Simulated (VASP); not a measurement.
OSZICAR of a VASP run on MgF₂ (rutile):

**OSZICAR**
```
       N       E                     dE             d eps       ncg     rms          rms(c)
DAV:   1     0.206610938485E+03    0.20661E+03   -0.18434E+04   976   0.151E+03
DAV:   2    -0.240596390764E+02   -0.23067E+03   -0.22469E+03  1252   0.345E+02
DAV:   3    -0.339673013665E+02   -0.99077E+01   -0.98836E+01  1132   0.734E+01
DAV:   4    -0.340314473700E+02   -0.64146E-01   -0.64133E-01  1068   0.687E+00
DAV:   5    -0.340318273007E+02   -0.37993E-03   -0.37991E-03  1124   0.539E-01    0.101E+01
DAV:   6    -0.313945712051E+02    0.26373E+01   -0.10983E+01  1088   0.256E+01    0.297E+00
DAV:   7    -0.314173700419E+02   -0.22799E-01   -0.12376E-01  1036   0.256E+00    0.188E+00
DAV:   8    -0.314485531199E+02   -0.31183E-01   -0.49741E-02  1068   0.264E+00    0.172E-01
DAV:   9    -0.314493727157E+02   -0.81960E-03   -0.33591E-03  1124   0.442E-01    0.718E-02
DAV:  10    -0.314496152387E+02   -0.24252E-03   -0.23151E-04  1080   0.136E-01    0.160E-02
DAV:  11    -0.314496151787E+02    0.60013E-07   -0.34040E-05  1108   0.476E-02    0.657E-03
DAV:  12    -0.314496154181E+02   -0.23938E-06   -0.91367E-06  1064   0.247E-02    0.342E-03
DAV:  13    -0.314496152475E+02    0.17054E-06   -0.12536E-06  1096   0.905E-03    0.427E-04
DAV:  14    -0.314496152424E+02    0.51477E-08   -0.16225E-08   592   0.118E-03
   1 F= -.31449615E+02 E0= -.31449615E+02  d E =-.314496E+02
       N       E                     dE             d eps       ncg     rms          rms(c)
DAV:   1    -0.314503509382E+02   -0.73569E-03   -0.47326E-01   960   0.639E+00    0.198E-01
DAV:   2    -0.314508984976E+02   -0.54756E-03   -0.96192E-03  1100   0.838E-01    0.110E-01
DAV:   3    -0.314506853617E+02    0.21314E-03   -0.14719E-04  1096   0.152E-01    0.401E-02
DAV:   4    -0.314506575246E+02    0.27837E-04   -0.84773E-05  1092   0.975E-02    0.758E-03
DAV:   5    -0.314506581265E+02   -0.60195E-06   -0.97267E-06  1024   0.263E-02    0.413E-03
DAV:   6    -0.314506581523E+02   -0.25707E-07   -0.31430E-07   996   0.596E-03
   2 F= -.31450658E+02 E0= -.31450658E+02  d E =-.104291E-02
       N       E                     dE             d eps       ncg     rms          rms(c)
DAV:   1    -0.314506976540E+02   -0.39527E-04   -0.86193E-02   960   0.273E+00    0.844E-02
DAV:   2    -0.314507976539E+02   -0.10000E-03   -0.17561E-03  1100   0.358E-01    0.470E-02
DAV:   3    -0.314507587463E+02    0.38908E-04   -0.27091E-05  1096   0.649E-02    0.172E-02
DAV:   4    -0.314507535924E+02    0.51539E-05   -0.15531E-05  1096   0.418E-02    0.324E-03
DAV:   5    -0.314507537125E+02   -0.12012E-06   -0.17870E-06  1020   0.112E-02    0.188E-03
DAV:   6    -0.314507537197E+02   -0.71841E-08   -0.54677E-08   540   0.261E-03
   3 F= -.31450754E+02 E0= -.31450754E+02  d E =-.113848E-02
```

Task: Which electronic solver shows in the log?

Result: It is blocked Davidson (ALGO = Normal, or the opening steps of other solvers). The INCAR had ALGO = Normal.

Task: Can the final energy be trusted as converged?

Result: The calculation finished and met its thresholds. It stopped with EDIFF = 1E-7, NELM = 100, NSW = 30 and EDIFFG = -0.01 after 3 ionic steps (PBE GGA, plane waves, VASP's PBE PAW potentials (set 64)).

The compound is MgF2 in the rutile structure. This cell is one point of a volume scan, at 0.94 of the reference volume. Symmetry was kept, so distortions that lower it aren't found.
